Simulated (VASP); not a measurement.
# FeIrO (P-6m2) in VASP: further runs

One crystal, FeIrO, is run at these levels: RPBE+D3+U, BLYP+D3(BJ); tasks: band structure, phonons.

Everything below comes from runs of VASP 6.6.1. Logs are shortened: lines on timing, memory, paths and dates and some standing lists are left out, and cuts for length are marked.

### 1 Starting point

It takes space group P-6m2 (No. 187, hexagonal). The conventional cell has a = 3.584 Å, b = 3.584 Å, c = 3.078 Å, α = 90.00°, β = 90.00°, γ = 120.00°. Around Fe (site symmetry -6m2) lie 3 Ir at 2.07 Å. Ir (site symmetry -6m2) has 3 Fe at 2.07 Å as nearest neighbours. O (site symmetry -6m2) is surrounded by 6 Ir at 2.58 Å and 6 Fe at 2.58 Å.

The cell was built by a generator and needn't be a form met in nature.

### 2 Band structure, RPBE+D3+U, collinear spin, antiferromagnetic start

POSCAR

```
FeIrO
3.5838
    0.999987058430      0.000000000000      0.000000000000
   -0.499993529215      0.866014194430      0.000000000000
    0.000000000000      0.000000000000      0.858767953011
Fe Ir O
1 1 1
Direct
    0.0000000000      0.0000000000      0.5000000000
    0.3333333300      0.6666666700      0.5000000000
    0.6666666700      0.3333333300      0.0000000000
```

INCAR.step1

```
PREC = Accurate ; ENCUT = 520
EDIFF = 1E-6 ; ISMEAR = -1
SIGMA = 0.02 ; LREAL = F
LASPH = T ; NELM = 100
ALGO = Conjugate ; ISIF = 2
LWAVE = F ; LCHARG = T
ISPIN = 2 ; MAGMOM = 3 -0.6 0
LORBIT = 11 ; LMAXMIX = 4
LDAU = T ; LDAUTYPE = 2
LDAUL = 2 2 -1 ; LDAUU = 6.2 2 0
LDAUJ = 0 0 0 ; LDAUPRINT = 1
GGA = RP ; IVDW = 11
```

KPOINTS.step1

```
Automatic mesh
0
Gamma
  9 9 9
```

INCAR.step2

```
PREC = Accurate ; ENCUT = 520
EDIFF = 1E-6 ; ISMEAR = 0
SIGMA = 0.05 ; LREAL = F
LASPH = T ; NELM = 100
ALGO = Conjugate ; ISIF = 2
LWAVE = F ; LCHARG = F
ISPIN = 2 ; MAGMOM = 3 -0.6 0
LORBIT = 11 ; LMAXMIX = 4
LDAU = T ; LDAUTYPE = 2
LDAUL = 2 2 -1 ; LDAUU = 6.2 2 0
LDAUJ = 0 0 0 ; LDAUPRINT = 1
GGA = RP ; IVDW = 11
ICHARG = 11
```

KPOINTS.step2

```
path GMKGALHA,LM,KH
15
line-mode
reciprocal
 0.0000000000  0.0000000000  0.0000000000  G
 0.5000000000  0.0000000000  0.0000000000  M

 0.5000000000  0.0000000000  0.0000000000  M
 0.3333333333  0.3333333333  0.0000000000  K

 0.3333333333  0.3333333333  0.0000000000  K
 0.0000000000  0.0000000000  0.0000000000  G

 0.0000000000  0.0000000000  0.0000000000  G
 0.0000000000  0.0000000000  0.5000000000  A

 0.0000000000  0.0000000000  0.5000000000  A
 0.5000000000  0.0000000000  0.5000000000  L

 0.5000000000  0.0000000000  0.5000000000  L
 0.3333333333  0.3333333333  0.5000000000  H

 0.3333333333  0.3333333333  0.5000000000  H
 0.0000000000  0.0000000000  0.5000000000  A

 0.5000000000  0.0000000000  0.5000000000  L
 0.5000000000  0.0000000000  0.0000000000  M

 0.3333333333  0.3333333333  0.0000000000  K
 0.3333333333  0.3333333333  0.5000000000  H
```

Potentials or basis: VASP PAW PBE potentials, release 64 (Fe, Ir, O).

Launch:

```sh
$ cat potpaw_PBE.64/Fe/POTCAR potpaw_PBE.64/Ir/POTCAR potpaw_PBE.64/O/POTCAR > POTCAR
$ cp INCAR.step1 INCAR
$ cp KPOINTS.step1 KPOINTS
$ mpirun -np 1 vasp_std > vasp.out
$ cp INCAR.step2 INCAR
$ cp KPOINTS.step2 KPOINTS
$ mpirun -np 1 vasp_std > vasp.out
```

OUTCAR:

```text
PREC = Accurate
   ENCUT = 520
   EDIFF = 1E-6
   ISMEAR = 0
   LREAL = F
   LASPH = T
   NELM = 100
   ISIF = 2
   ISPIN = 2
   LORBIT = 11
   GGA = RP
   IVDW = 11
   ICHARG = 11
 IVDW          = 11

 ion  position               nearest neighbor table
   1  0.000  0.000  0.500-   2 2.07   2 2.07   2 2.07
   2  0.333  0.667  0.500-   1 2.07   1 2.07   1 2.07   3 2.58   3 2.58   3 2.58   3 2.58   3 2.58
                             3 2.58
   3  0.667  0.333  0.000-   2 2.58   2 2.58   2 2.58   2 2.58   2 2.58   2 2.58

  LATTYP: Found a hexagonal cell.
 ALAT       =     3.5837536200
 C/A-ratio  =     0.8587790670

  Lattice vectors:

 A1 = (   3.5837536200,   0.0000000000,   0.0000000000)
 A2 = (  -1.7918768100,   3.1036216700,   0.0000000000)
 A3 = (   0.0000000000,   0.0000000000,   3.0776525900)

Analysis of symmetry for initial positions (statically):
=====================================================================
 Subroutine PRICEL returns:
 Original cell was already a primitive cell.

 Routine SETGRP: Setting up the symmetry group for a
 hexagonal supercell.

 Subroutine GETGRP returns: Found 12 space group operations
 (whereof 12 operations were pure point group operations)
 out of a pool of 24 trial point group operations.

The static configuration has the point symmetry D_3h.

Analysis of symmetry for dynamics (positions and initial velocities):
=====================================================================
 Subroutine PRICEL returns:
 Original cell was already a primitive cell.

 Routine SETGRP: Setting up the symmetry group for a
 hexagonal supercell.

 Subroutine GETGRP returns: Found 12 space group operations
 (whereof 12 operations were pure point group operations)
 out of a pool of 24 trial point group operations.

The dynamic configuration has the point symmetry D_3h.

Analysis of structural, dynamic, and magnetic symmetry:
=====================================================================
 Subroutine PRICEL returns:
 Original cell was already a primitive cell.

 Routine SETGRP: Setting up the symmetry group for a
 hexagonal supercell.

 Subroutine GETGRP returns: Found 12 space group operations
 (whereof 12 operations were pure point group operations)
 out of a pool of 24 trial point group operations.

The overall configuration has the point symmetry D_3h.

 Subroutine INISYM returns: Found 12 space group operations
 (whereof 12 operations are pure point group operations),
 and found     1 'primitive' translations

----------------------------------------------------------------------------------------

                                     Primitive cell

  volume of cell :      34.2315

  direct lattice vectors                    reciprocal lattice vectors
     3.583753620  0.000000000  0.000000000     0.279037039  0.161102110  0.000000000
    -1.791876810  3.103621670  0.000000000     0.000000000  0.322204220  0.000000000
     0.000000000  0.000000000  3.077652590     0.000000000  0.000000000  0.324922963

  length of vectors
     3.583753620  3.583753615  3.077652590     0.322204220  0.322204220  0.324922963

  position of ions in fractional coordinates (direct lattice)
     0.000000000  0.000000000  0.500000000
     0.333333330  0.666666670  0.500000000
     0.666666670  0.333333330  0.000000000

[... 129 lines left out ...]
 -0.0000  0.0000 -0.0000  0.1928  0.0000
  0.0000 -0.0000 -0.0000  0.0000  0.5533

 occupancies and eigenvectors

  o =  0.1395  v =  0.0000  0.0000  0.0000  0.0000  0.0000  0.0000 -0.0000  1.0000 -0.0000  0.0000      0.0000  0.0000  0.0000  0.0000  0.0000  0.0000  0.0000  0.0000  0.0000  0.0000
  o =  0.1928  v =  0.0000  0.0000  0.0000  0.0000  0.0000  0.0000  1.0000  0.0000 -0.0000 -0.0000      0.0000  0.0000  0.0000  0.0000  0.0000  0.0000  0.0000  0.0000  0.0000  0.0000
  o =  0.1928  v =  0.0000  0.0000  0.0000  0.0000  0.0000  0.0000 -0.0000 -0.0000 -1.0000 -0.0000      0.0000  0.0000  0.0000  0.0000  0.0000  0.0000  0.0000  0.0000  0.0000  0.0000
  o =  0.5533  v =  0.0000  0.0000  0.0000  0.0000  0.0000  0.0000 -0.0000  0.0000  0.0000 -1.0000      0.0000  0.0000  0.0000  0.0000  0.0000  0.0000  0.0000  0.0000  0.0000  0.0000
  o =  0.5533  v =  0.0000  0.0000  0.0000  0.0000  0.0000  1.0000  0.0000  0.0000  0.0000  0.0000      0.0000  0.0000  0.0000  0.0000  0.0000  0.0000  0.0000  0.0000  0.0000  0.0000
  o =  0.9909  v =  0.0000 -0.0000 -1.0000 -0.0000 -0.0000  0.0000  0.0000  0.0000  0.0000  0.0000      0.0000  0.0000  0.0000  0.0000  0.0000  0.0000  0.0000  0.0000  0.0000  0.0000
  o =  0.9931  v =  1.0000  0.0000  0.0000  0.0000  0.0000  0.0000  0.0000  0.0000  0.0000  0.0000      0.0000  0.0000  0.0000  0.0000  0.0000  0.0000  0.0000  0.0000  0.0000  0.0000
  o =  0.9931  v =  0.0000  0.0000 -0.0000  0.0000  1.0000  0.0000  0.0000  0.0000  0.0000  0.0000      0.0000  0.0000  0.0000  0.0000  0.0000  0.0000  0.0000  0.0000  0.0000  0.0000
  o =  1.0159  v =  0.0000 -1.0000  0.0000  0.0000  0.0000  0.0000  0.0000  0.0000  0.0000  0.0000      0.0000  0.0000  0.0000  0.0000  0.0000  0.0000  0.0000  0.0000  0.0000  0.0000
  o =  1.0159  v =  0.0000  0.0000 -0.0000  1.0000 -0.0000  0.0000  0.0000  0.0000  0.0000  0.0000      0.0000  0.0000  0.0000  0.0000  0.0000  0.0000  0.0000  0.0000  0.0000  0.0000

atom =   2  type =  2  l = 2

 onsite density matrix

spin component  1

  0.8718  0.0000 -0.0000  0.0000  0.0000
  0.0000  0.9144 -0.0000 -0.0000  0.0000
 -0.0000 -0.0000  0.9087 -0.0000 -0.0000
  0.0000 -0.0000 -0.0000  0.9144 -0.0000
  0.0000  0.0000 -0.0000 -0.0000  0.8718

spin component  2

  0.7213  0.0000 -0.0000  0.0000  0.0000
  0.0000  0.7091 -0.0000 -0.0000 -0.0000
 -0.0000 -0.0000  0.6070 -0.0000 -0.0000
  0.0000 -0.0000 -0.0000  0.7091  0.0000
  0.0000 -0.0000 -0.0000  0.0000  0.7213

 occupancies and eigenvectors

  o =  0.6070  v =  0.0000  0.0000  0.0000  0.0000  0.0000  0.0000 -0.0000  1.0000 -0.0000  0.0000      0.0000  0.0000  0.0000  0.0000  0.0000  0.0000  0.0000  0.0000  0.0000  0.0000
  o =  0.7091  v =  0.0000  0.0000  0.0000  0.0000  0.0000  0.0000 -1.0000 -0.0000 -0.0000  0.0000      0.0000  0.0000  0.0000  0.0000  0.0000  0.0000  0.0000  0.0000  0.0000  0.0000
  o =  0.7091  v =  0.0000  0.0000  0.0000  0.0000  0.0000  0.0000  0.0000 -0.0000 -1.0000  0.0000      0.0000  0.0000  0.0000  0.0000  0.0000  0.0000  0.0000  0.0000  0.0000  0.0000
  o =  0.7213  v =  0.0000  0.0000  0.0000  0.0000  0.0000 -0.9865  0.0000 -0.0000 -0.0000  0.1638      0.0000  0.0000  0.0000  0.0000  0.0000  0.0000  0.0000  0.0000  0.0000  0.0000
  o =  0.7213  v =  0.0000  0.0000  0.0000  0.0000  0.0000  0.1638  0.0000 -0.0000  0.0000  0.9865      0.0000  0.0000  0.0000  0.0000  0.0000  0.0000  0.0000  0.0000  0.0000  0.0000
  o =  0.8718  v =  0.0000 -0.0000 -0.0000 -0.0000 -1.0000  0.0000  0.0000  0.0000  0.0000  0.0000      0.0000  0.0000  0.0000  0.0000  0.0000  0.0000  0.0000  0.0000  0.0000  0.0000
  o =  0.8718  v =  1.0000  0.0000  0.0000  0.0000  0.0000  0.0000  0.0000  0.0000  0.0000  0.0000      0.0000  0.0000  0.0000  0.0000  0.0000  0.0000  0.0000  0.0000  0.0000  0.0000
  o =  0.9087  v =  0.0000  0.0000 -1.0000 -0.0000  0.0000  0.0000  0.0000  0.0000  0.0000  0.0000      0.0000  0.0000  0.0000  0.0000  0.0000  0.0000  0.0000  0.0000  0.0000  0.0000
  o =  0.9144  v =  0.0000  1.0000  0.0000 -0.0000 -0.0000  0.0000  0.0000  0.0000  0.0000  0.0000      0.0000  0.0000  0.0000  0.0000  0.0000  0.0000  0.0000  0.0000  0.0000  0.0000
  o =  0.9144  v =  0.0000  0.0000 -0.0000  1.0000 -0.0000  0.0000  0.0000  0.0000  0.0000  0.0000      0.0000  0.0000  0.0000  0.0000  0.0000  0.0000  0.0000  0.0000  0.0000  0.0000

 number of electron      23.0000005 magnetization       4.7248903

 Free energy of the ion-electron system (eV)
  ---------------------------------------------------
  ext. energy  EPLUGINS =         0.00000000
  ---------------------------------------------------
  free energy    TOTEN  =        -9.37604031 eV

  energy without entropy =       -9.37105431  energy(sigma->0) =       -9.37354731

 E-fermi :   7.0227     XC(G=0): -12.6608

 val. band max:        7.0226645114   @ k =   0.3571   0.2857   0.0000
 cond. band min:       7.0232822083   @ k =   0.3333   0.3333   0.0000
 fundamental gap:      0.0006176968
 Fermi energy:         7.0227152587

 spin component 1

 k-point     1 :       0.0000    0.0000    0.0000
  band No.  band energies     occupation
      1     -11.8343      1.00000
      2      -1.4226      1.00000
      3      -0.1793      1.00000
      4      -0.1793      1.00000
      5       0.2835      1.00000
      6       0.2835      1.00000
[... 895 lines left out ...]
      5       2.8473      1.00000
      6       3.4427      1.00000
[... 8 lines left out ...]
     15      10.7274      0.00000
     16      12.2893      0.00000

 [... further k-points ...]

------------------------ aborting loop because EDIFF is reached ----------------------------------------

 Edisp (eV)   -2.15320

 E8    (eV) :    -0.6798

  FORCE on cell =-STRESS in cart. coord.  units (eV):
  Direction    XX          YY          ZZ          XY          YZ          ZX
  --------------------------------------------------------------------------------------
  -------------------------------------------------------------------------------------
  Total      20.46667    20.46667     2.54952     0.00000     0.00000    -0.00000
  in kB     957.92433   957.92433   119.32824     0.00000     0.00000    -0.00000
  external pressure =      678.39 kB  Pullay stress =        0.00 kB

 VOLUME and BASIS-vectors are now :
 -----------------------------------------------------------------------------
  energy-cutoff  :      520.00
  volume of cell :       34.23
      direct lattice vectors                 reciprocal lattice vectors
     3.583753620  0.000000000  0.000000000     0.279037039  0.161102110  0.000000000
    -1.791876810  3.103621670  0.000000000     0.000000000  0.322204220  0.000000000
     0.000000000  0.000000000  3.077652590     0.000000000  0.000000000  0.324922963

 POSITION                                       TOTAL-FORCE (eV/Angst)
 -----------------------------------------------------------------------------------
      0.00000      0.00000      1.53883        -0.000000      0.000000      0.000000
     -0.00000      2.06908      1.53883        -0.000000      0.000000      0.000000
      1.79188      1.03454      0.00000         0.000000      0.000000      0.000000
 -----------------------------------------------------------------------------------
    total drift:                               -0.000796      0.000459     -0.000000

  FREE ENERGIE OF THE ION-ELECTRON SYSTEM (eV)
  ---------------------------------------------------
  free  energy   TOTEN  =       -11.5292443328 eV

  energy  without entropy=      -11.5242583252  energy(sigma->0) =      -11.52675133

 total charge

# of ion       s       p       d       tot
------------------------------------------
    1        0.587   0.593   6.695   7.875
    2        0.660   0.422   7.751   8.833
    3        1.621   3.240   0.000   4.861
--------------------------------------------------
tot          2.867   4.255  14.446  21.568

 magnetization (x)

# of ion       s       p       d       tot
------------------------------------------
    1        0.044   0.051   3.189   3.285
    2       -0.036   0.010   0.888   0.863
    3        0.004   0.314   0.000   0.318
--------------------------------------------------
tot          0.013   0.375   4.077   4.465
```

It took 2.5 min on 1 thread of Intel Xeon Platinum 8375C at 2.90GHz (Ice Lake), shared host; peak memory 0.4 GiB.

Results:

| Item | Value |
| --- | --- |
| Band gap along the path | none (metal or under the smearing width) |
| Net moment | 4.72 μB per cell |
| Dispersion energy per atom | -0.718 eV |

Levels at the corners of the path, in eV from the Fermi level:
Spin up:
```
point  band 10  band 11  band 12  band 13  band 14  band 15  band 16
    Γ    -3.37    -3.09    -1.39    -1.39    -1.25    -1.25     9.20
    M    -3.68    -1.08    -0.86    -0.85    -0.59     0.65     3.52
    M    -3.68    -1.08    -0.86    -0.85    -0.59     0.65     3.52
    K    -3.01    -2.84    -2.46     0.07     0.49     2.91     4.54
    K    -3.01    -2.84    -2.46     0.07     0.49     2.91     4.51
    Γ    -3.37    -3.09    -1.39    -1.39    -1.25    -1.25     9.20
    Γ    -3.37    -3.09    -1.39    -1.39    -1.25    -1.25     9.20
    A    -3.74    -3.74    -0.67    -0.67    -0.58     1.04     2.94
    A    -3.74    -3.74    -0.67    -0.67    -0.58     1.04     2.94
    L    -2.31    -1.64    -0.74    -0.28    -0.06     2.86     6.00
    L    -2.31    -1.64    -0.74    -0.28    -0.06     2.86     6.00
    H    -2.84    -1.49    -1.09    -0.04     0.91     2.65     3.91
    H    -2.84    -1.49    -1.09    -0.04     0.91     2.65     3.91
    A    -3.74    -3.74    -0.67    -0.67    -0.58     1.04     2.94
    L    -2.31    -1.64    -0.74    -0.28    -0.06     2.86     6.00
    M    -3.68    -1.08    -0.86    -0.85    -0.59     0.65     3.52
    K    -3.01    -2.84    -2.46     0.07     0.49     2.91     4.51
    H    -2.84    -1.49    -1.09    -0.04     0.91     2.65     3.91
```
Spin down:
| point | band 6 | band 7 | band 8 | band 9 | band 10 | band 11 | band 12 | band 13 |
| --- | --- | --- | --- | --- | --- | --- | --- | --- |
| Γ | -2.84 | -1.76 | -1.76 | -1.61 | -1.61 | 0.28 | 0.28 | 1.80 |
| M | -3.02 | -3.01 | -2.13 | -0.09 | 0.18 | 1.67 | 2.03 | 2.06 |
| M | -3.02 | -3.01 | -2.13 | -0.09 | 0.18 | 1.67 | 2.03 | 2.06 |
| K | -3.10 | -3.01 | -1.38 | -0.79 | -0.07 | 1.37 | 1.47 | 3.73 |
| K | -3.10 | -3.01 | -1.38 | -0.79 | -0.07 | 1.37 | 1.47 | 3.73 |
| Γ | -2.84 | -1.76 | -1.76 | -1.61 | -1.61 | 0.28 | 0.28 | 1.80 |
| Γ | -2.84 | -1.76 | -1.76 | -1.61 | -1.61 | 0.28 | 0.28 | 1.80 |
| A | -2.84 | -2.19 | -2.19 | -1.10 | -1.10 | -0.73 | 1.70 | 3.33 |
| A | -2.84 | -2.19 | -2.19 | -1.10 | -1.10 | -0.73 | 1.70 | 3.33 |
| L | -3.43 | -2.60 | -1.99 | 0.15 | 2.16 | 2.18 | 2.28 | 3.08 |
| L | -3.43 | -2.60 | -1.99 | 0.15 | 2.16 | 2.18 | 2.28 | 3.08 |
| H | -3.03 | -2.99 | -2.69 | 0.91 | 1.28 | 2.11 | 2.97 | 3.49 |
| H | -3.03 | -2.99 | -2.69 | 0.91 | 1.28 | 2.11 | 2.97 | 3.49 |
| A | -2.84 | -2.19 | -2.19 | -1.10 | -1.10 | -0.73 | 1.70 | 3.33 |
| L | -3.43 | -2.60 | -1.99 | 0.15 | 2.16 | 2.18 | 2.28 | 3.08 |
| M | -3.02 | -3.01 | -2.13 | -0.09 | 0.18 | 1.67 | 2.03 | 2.06 |
| K | -3.10 | -3.01 | -1.38 | -0.79 | -0.07 | 1.37 | 1.47 | 3.73 |
| H | -3.03 | -2.99 | -2.69 | 0.91 | 1.28 | 2.11 | 2.97 | 3.49 |

Caveat: the log is that of the step along the path at fixed density, whose energy, stress, charges and moments have no meaning; the PAW data sets were made with another functional, which shifts forces and pressure a little; spin-orbit coupling is left out, which moves the levels of the heavy elements; a cell with one magnetic atom can't hold antiferromagnetic order, which such compounds often take; pairwise dispersion overbinds metals, which lowers pressure and volume. The state reached can hang on the start; a lower one may exist.

(Part 1 of 2 ends here.)
